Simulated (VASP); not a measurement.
Consider the following.

```yaml
crystal:
  lattice:
    - [0.00000, 3.03266, 3.03266]
    - [3.03266, 0.00000, 3.03266]
    - [3.03266, 3.03266, 0.00000]
  atoms:
    - { symbol: Eu, position: [0.00000, 0.00000, 0.00000] }
    - { symbol: Se, position: [0.50000, 0.50000, 0.50000] }
```

Method: PBEsol GGA, VASP's PBE PAW potentials (set 64) (plane waves; VASP 6.6.1). Run with 480 eV cut-off, 8×8×8 Γ-centred mesh, Gaussian smearing of 0.050 eV, potentials Eu_2 Se.

The 4f electrons are frozen in the core of the lanthanide potential, so 4f levels, which can set the real gap, and their magnetism are missing.

**Question.** Give the stress tensor in GPa (positive for a compressed cell).

**Answer.** 
```
-1.51   0.00   0.00
 0.00  -1.51   0.00
 0.00   0.00  -1.51
```
The pressure is its mean diagonal, -1.51 GPa.

The structure comes from a computed database's EuSe entry (Fm-3m); how it stands against other phases isn't given here. This cell was strained or had an atom moved on purpose.
